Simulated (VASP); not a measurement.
Consider the following.

```yaml
crystal:
  lattice:
    - [4.73153, 0.00000, 0.00000]
    - [0.00000, 4.73153, 0.00000]
    - [0.00000, 0.00000, 4.73153]
  atoms:
    - { symbol: Si, position: [0.16233, 0.33767, 0.66233] }
    - { symbol: Si, position: [0.66233, 0.16233, 0.33767] }
    - { symbol: Si, position: [0.83767, 0.83767, 0.83767] }
    - { symbol: Si, position: [0.33767, 0.66233, 0.16233] }
    - { symbol: Ru, position: [0.87048, 0.62952, 0.37048] }
    - { symbol: Ru, position: [0.37048, 0.87048, 0.62952] }
    - { symbol: Ru, position: [0.12952, 0.12952, 0.12952] }
    - { symbol: Ru, position: [0.62952, 0.37048, 0.87048] }
```

Calculation: PBE GGA, VASP's PBE PAW potentials (set 64) (plane waves; VASP 6.6.1). Run with 480 eV cut-off, 8×8×8 Γ-centred mesh, Gaussian smearing of 0.050 eV, potentials Si Ru_pv.

Each row applies one change to this cell, which was relaxed at other settings and keeps the small stress of the first row; at a fixed cut-off the stress holds a Pulay part, so it need not integrate to ΔE exactly. Stress is in GPa, positive when the cell is compressed; gaps are those on the k-mesh, and 0.00 means metallic.

```json
[
 {"change": "none", "ΔE (meV/atom)": "0.0", "σxx": "0.58", "σyy": "0.58", "σzz": "0.58", "largest shear component, with its sign (GPa)": "0.00", "largest force (eV/Å)": "0.007", "gap (eV)": "0.23"},
 {"change": "uniaxial strain of -1.5 % along z with the ions relaxed", "ΔE (meV/atom)": "3.7", "σxx": "3.13", "σyy": "3.15", "σzz": "5.39", "largest shear component, with its sign (GPa)": "0.00", "largest force (eV/Å)": "0.003", "gap (eV)": "0.19"},
 {"change": "uniaxial strain of +2.0 % along z with the ions relaxed", "ΔE (meV/atom)": "3.6", "σxx": "-2.62", "σyy": "-2.57", "σzz": "-4.85", "largest shear component, with its sign (GPa)": "0.00", "largest force (eV/Å)": "0.003", "gap (eV)": "0.15"},
 {"change": "uniaxial strain of -2.0 % along z with the ions relaxed", "ΔE (meV/atom)": "6.3", "σxx": "4.04", "σyy": "4.09", "σzz": "7.21", "largest shear component, with its sign (GPa)": "0.00", "largest force (eV/Å)": "0.004", "gap (eV)": "0.17"},
 {"change": "uniaxial strain of +2.5 % along z with the ions relaxed", "ΔE (meV/atom)": "…", "σxx": "…", "σyy": "…", "σzz": "…", "largest shear component, with its sign (GPa)": "…", "largest force (eV/Å)": "…", "gap (eV)": "…"},
 {"change": "uniaxial strain of -2.5 % along z with the ions relaxed", "ΔE (meV/atom)": "…", "σxx": "…", "σyy": "…", "σzz": "…", "largest shear component, with its sign (GPa)": "…", "largest force (eV/Å)": "…", "gap (eV)": "…"}
]
```

Task: Complete the blanks.

Result: 
- uniaxial strain of -2.5 % along z with the ions relaxed, ΔE (meV/atom): 9.7
- uniaxial strain of -2.5 % along z with the ions relaxed, σxx: 4.98
- uniaxial strain of -2.5 % along z with the ions relaxed, σyy: 5.07
- uniaxial strain of -2.5 % along z with the ions relaxed, σzz: 9.12
- uniaxial strain of -2.5 % along z with the ions relaxed, largest shear component, with its sign (GPa): 0.00
- uniaxial strain of -2.5 % along z with the ions relaxed, largest force (eV/Å): 0.003
- uniaxial strain of -2.5 % along z with the ions relaxed, gap (eV): 0.15
- uniaxial strain of +2.5 % along z with the ions relaxed, ΔE (meV/atom): 5.8
- uniaxial strain of +2.5 % along z with the ions relaxed, σxx: -3.36
- uniaxial strain of +2.5 % along z with the ions relaxed, σyy: -3.28
- uniaxial strain of +2.5 % along z with the ions relaxed, σzz: -6.03
- uniaxial strain of +2.5 % along z with the ions relaxed, largest shear component, with its sign (GPa): 0.00
- uniaxial strain of +2.5 % along z with the ions relaxed, largest force (eV/Å): 0.004
- uniaxial strain of +2.5 % along z with the ions relaxed, gap (eV): 0.13

Failed runs are left out, and for metals the shear rows, which the mesh's noise covers.

The compound is RuSi in the B20 structure.
